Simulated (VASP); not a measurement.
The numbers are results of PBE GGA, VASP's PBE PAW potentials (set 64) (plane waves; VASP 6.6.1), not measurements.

A VASP calculation is set up with these files.

POSCAR:
```
ZnGeP2
5.3771040
 -0.5072431182   0.5072431182   1.0000000000
  0.5072431182  -0.5072431182   1.0000000000
  0.5072431182   0.5072431182  -1.0000000000
Zn Ge P
2 2 4
Cartesian
  0.0000000000   0.5072431182   0.5000000000
  0.0000000000   0.0000000000   0.0000000000
  0.5072431182   0.0000000000   0.5000000000
  0.0000000000   0.0000000000   1.0000000000
  0.2536215591  -0.2489955019   0.7500000000
  0.2582476164   0.2536215591   0.2500000000
  0.2536215591   0.7562386201  -0.2500000000
  0.2489955019   0.2536215591   1.2500000000
```

**INCAR**
```
# general
SYSTEM =ZnGeP2
PREC   =Accurate
ENCUT  =300
LREAL  =.FALSE.
LASPH  =.TRUE.

# electronic loop
EDIFF  =1E-6
NELM   =100
ALGO   =Normal
LMAXMIX=4

# smearing
ISMEAR =-1
SIGMA  =0.05

# functional
GGA    =PE

# ions
ISIF   =2

# output
LWAVE  =.FALSE.
LCHARG =.FALSE.
```

**KPOINTS**
```
Automatic mesh
0
G
  6 6 6
0 0 0
```

POTCAR, in this order: Zn Ge_d P (PBE.64 set). Program: vasp_std.

What VASP printed:

### OSZICAR
```
       N       E                     dE             d eps       ncg     rms          rms(c)
DAV:   1     0.542149760277E+03    0.54215E+03   -0.25089E+04  3037   0.224E+03
DAV:   2     0.540894610102E+02   -0.48806E+03   -0.47574E+03  2588   0.605E+02
DAV:   3    -0.311868867864E+02   -0.85276E+02   -0.84056E+02  2897   0.166E+02
DAV:   4    -0.355971361367E+02   -0.44102E+01   -0.43962E+01  3181   0.435E+01
DAV:   5    -0.356860110864E+02   -0.88875E-01   -0.88799E-01  3101   0.623E+00    0.108E+01
DAV:   6    -0.345597326593E+02    0.11263E+01   -0.32049E+00  3492   0.333E+01    0.744E+00
DAV:   7    -0.345369515860E+02    0.22781E-01   -0.24523E+00  2965   0.759E+00    0.325E+00
DAV:   8    -0.345253741916E+02    0.11577E-01   -0.79799E-02  3146   0.189E+00    0.140E+00
DAV:   9    -0.345237722560E+02    0.16019E-02   -0.28750E-02  3333   0.118E+00    0.195E-01
DAV:  10    -0.345238737580E+02   -0.10150E-03   -0.27622E-03  3065   0.618E-01    0.106E-01
DAV:  11    -0.345241461276E+02   -0.27237E-03   -0.63665E-04  3034   0.206E-01    0.570E-02
DAV:  12    -0.345242095454E+02   -0.63418E-04   -0.12282E-04  2954   0.125E-01    0.127E-02
DAV:  13    -0.345242202525E+02   -0.10707E-04   -0.28466E-05  2764   0.306E-02    0.545E-03
DAV:  14    -0.345242214414E+02   -0.11889E-05   -0.20286E-06  2317   0.107E-02    0.182E-03
DAV:  15    -0.345242217039E+02   -0.26249E-06   -0.72646E-07  1673   0.527E-03
   1 F= -.34524222E+02 E0= -.34524222E+02  d E =-.178870E-06
```

File OUTCAR:
```
------------------------ aborting loop because EDIFF is reached ----------------------------------------
  FORCE on cell =-STRESS in cart. coord.  units (eV):
  Direction    XX          YY          ZZ          XY          YZ          ZX
  --------------------------------------------------------------------------------------
  Total        1.4850015      1.4850015      1.4073634      0.0000000     -0.0000000      0.0000000
  in kB       14.8696192     14.8696192     14.0922133      0.0000000     -0.0000000      0.0000000
  external PRESSURE =      14.6104839 kB  Pullay stress =       0.0000000 kB
  volume of cell :      160.01
      direct lattice vectors                 reciprocal lattice vectors
    -2.727499000  2.727499000  5.377104000     0.000000000  0.183318124  0.092986857
     2.727499000 -2.727499000  5.377104000     0.183318124  0.000000000  0.092986857
     2.727499000  2.727499000 -5.377104000     0.183318124  0.183318124  0.000000000
  FREE ENERGIE OF THE ION-ELECTRON SYSTEM (eV)
  ---------------------------------------------------
  free  energy   TOTEN  =       -34.5242217039 eV

  energy  without entropy=      -34.5242215251  energy(sigma->0) =      -34.52422161
```
(Selected blocks of OUTCAR.)

OUTCAR:
```
 val. band max:        4.3300302757   @ k =   0.0000   0.0000   0.0000

 cond. band min:       5.5699693679   @ k =   0.5000   0.5000   0.0000


 Fermi energy:         4.9173271088

 k-point     1 :       0.0000    0.0000    0.0000
  band No.  band energies     occupation
      1     -20.5168      2.00000
      2     -20.5150      2.00000
      3     -20.5150      2.00000
      4     -20.5112      2.00000
      5     -20.5048      2.00000
      6     -20.5048      2.00000
      7     -20.4852      2.00000
      8     -20.4816      2.00000
      9     -20.4787      2.00000
     10     -20.4751      2.00000
     11      -8.8771      2.00000
     12      -5.8567      2.00000
     13      -5.8473      2.00000
     14      -5.8473      2.00000
     15      -4.9856      2.00000
     16      -2.6666      2.00000
     17      -2.5901      2.00000
     18      -2.5534      2.00000
     19      -2.5534      2.00000
     20      -2.5027      2.00000
     21      -2.4044      2.00000
     22      -2.3985      2.00000
     23      -2.2722      2.00000
     24      -2.2601      2.00000
     25      -2.2381      2.00000
     26      -2.2381      2.00000
     27      -0.6580      2.00000
     28       0.0838      2.00000
     29       0.0838      2.00000
     30       0.3943      2.00000
     31       0.7159      2.00000
     32       1.7790      2.00000
     33       1.7790      2.00000
     34       4.2532      2.00000
     35       4.2532      2.00000
     36       4.3300      1.99998
     37       5.7101      0.00000
     38       5.7509      0.00000
     39       5.9881      0.00000
     40       7.4978      0.00000
     41       7.4978      0.00000
     42       7.6237      0.00000
     43       9.0840      0.00000

 k-point     2 :       0.1667    0.0000    0.0000
  band No.  band energies     occupation
      1     -20.5167      2.00000
      2     -20.5153      2.00000
      3     -20.5149      2.00000
      4     -20.5110      2.00000
      5     -20.5055      2.00000
...
```

At this cut-off the stress carries a Pulay error, which pulls relaxed volumes low.

The structure comes from a computed database's ZnGeP2 entry; how it stands against other phases isn't given here. The cell was not relaxed at this level.
